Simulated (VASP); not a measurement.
Method: MS2 meta-GGA, VASP's PBE PAW potentials (set 64) (plane waves; VASP 6.6.1).

VASP ran on this input.

**KPOINTS**
```
Automatic mesh
0
Gamma
10 10 10
0 0 0
```

File POSCAR:
```
HgSe
3.0801830
  0.0000000000   1.0000000117   1.0000000117
  1.0000000117   0.0000000000   1.0000000117
  1.0000000117   1.0000000117   0.0000000000
Hg Se
1 1
Cartesian
  0.0000000000   0.0000000000   0.0000000000
  0.5000000059   0.5000000059   0.5000000059
```

INCAR:
```
# general
SYSTEM  = HgSe
PREC    = Accurate
ENCUT   = 520
LREAL   = .FALSE.
LASPH   = .TRUE.

# electronic loop
EDIFF   = 1E-7
NELM    = 100
ALGO    = Normal
LMAXMIX = 6
LMIXTAU = .TRUE.

# smearing
ISMEAR  = 1
SIGMA   = 0.1

# functional
METAGGA = MS2

# ions
ISIF    = 2

# output
LWAVE   = .FALSE.
LCHARG  = .FALSE.
```

POTCAR, in this order: Hg Se (PBE.64 set). Program: vasp_std.

What VASP printed:

OSZICAR:
```
       N       E                     dE             d eps       ncg     rms          rms(c)
DAV:   1     0.117805473593E+03    0.11781E+03   -0.82907E+03  1222   0.120E+03
DAV:   2     0.306415391136E+01   -0.11474E+03   -0.10752E+03  1322   0.271E+02
DAV:   3    -0.202169861027E+01   -0.50859E+01   -0.50575E+01  1507   0.615E+01
DAV:   4    -0.204907703290E+01   -0.27378E-01   -0.27373E-01  1287   0.470E+00
DAV:   5    -0.204920639797E+01   -0.12937E-03   -0.12936E-03  1437   0.301E-01    0.173E+01
DAV:   6     0.151798191457E+02    0.17229E+02   -0.23247E+01  1222   0.755E+01    0.731E+00
DAV:   7     0.141248451385E+02   -0.10550E+01   -0.87180E-01  1257   0.923E+00    0.560E+00
DAV:   8     0.138378552217E+02   -0.28699E+00   -0.52306E+00  1222   0.328E+01    0.731E+00
DAV:   9     0.143249792699E+02    0.48712E+00   -0.23834E+00  1222   0.252E+01    0.139E+00
DAV:  10     0.146113580221E+02    0.28638E+00   -0.38284E-01  1232   0.898E+00    0.272E+00
DAV:  11     0.143290314488E+02   -0.28233E+00   -0.18823E-01  1227   0.628E+00    0.137E+00
DAV:  12     0.143221472678E+02   -0.68842E-02   -0.53723E-02  1242   0.320E+00    0.285E-01
DAV:  13     0.143224688305E+02    0.32156E-03   -0.44860E-03  1352   0.708E-01    0.127E-01
DAV:  14     0.143222508504E+02   -0.21798E-03   -0.21127E-04  1267   0.151E-01    0.106E-01
DAV:  15     0.143223146470E+02    0.63797E-04   -0.25734E-04  1242   0.154E-01    0.876E-02
DAV:  16     0.143226018550E+02    0.28721E-03   -0.45395E-04  1242   0.301E-01    0.143E-02
DAV:  17     0.143222563828E+02   -0.34547E-03   -0.21190E-04  1232   0.194E-01    0.104E-02
DAV:  18     0.143222071317E+02   -0.49251E-04   -0.13285E-05  1287   0.527E-02    0.885E-03
DAV:  19     0.143222060054E+02   -0.11263E-05   -0.10676E-06  1337   0.135E-02    0.543E-03
DAV:  20     0.143222065534E+02    0.54800E-06   -0.75660E-07  1307   0.127E-02    0.148E-03
DAV:  21     0.143222063139E+02   -0.23951E-06   -0.17275E-07   726   0.490E-03    0.148E-03
DAV:  22     0.143222064663E+02    0.15240E-06   -0.11991E-07   701   0.471E-03    0.964E-04
DAV:  23     0.143222062716E+02   -0.19470E-06   -0.21574E-08   636   0.149E-03    0.356E-04
DAV:  24     0.143222063023E+02    0.30710E-07   -0.20977E-09   651   0.451E-04
   1 F= 0.14322206E+02 E0= 0.14322139E+02  d E =0.202418E-03
```

**OUTCAR**
```
------------------------ aborting loop because EDIFF is reached ----------------------------------------
  FORCE on cell =-STRESS in cart. coord.  units (eV):
  Direction    XX          YY          ZZ          XY          YZ          ZX
  --------------------------------------------------------------------------------------
  Total       -0.0095708     -0.0095708     -0.0095708     -0.0000000      0.0000000      0.0000000
  in kB       -0.2623611     -0.2623611     -0.2623611     -0.0000000      0.0000000      0.0000000
  external PRESSURE =      -0.2623611 kB  Pullay stress =       0.0000000 kB
  volume of cell :       58.45
      direct lattice vectors                 reciprocal lattice vectors
     0.000000000  3.080183036  3.080183036    -0.162328016  0.162328016  0.162328016
     3.080183036  0.000000000  3.080183036     0.162328016 -0.162328016  0.162328016
     3.080183036  3.080183036  0.000000000     0.162328016  0.162328016 -0.162328016
 POSITION                                       TOTAL-FORCE (eV/Angst)
 -----------------------------------------------------------------------------------
      0.00000      0.00000      0.00000        -0.000000      0.000000     -0.000000
      1.54009      1.54009      1.54009         0.000000     -0.000000      0.000000
 -----------------------------------------------------------------------------------
    total drift:                                0.000004      0.000004      0.000004
  FREE ENERGIE OF THE ION-ELECTRON SYSTEM (eV)
  ---------------------------------------------------
  free  energy   TOTEN  =        14.3222063023 eV

  energy  without entropy=       14.3220038842  energy(sigma->0) =       14.32213883
```
(Selected blocks of OUTCAR.)

The compound is HgSe in the zinc blende structure. It was relaxed first.
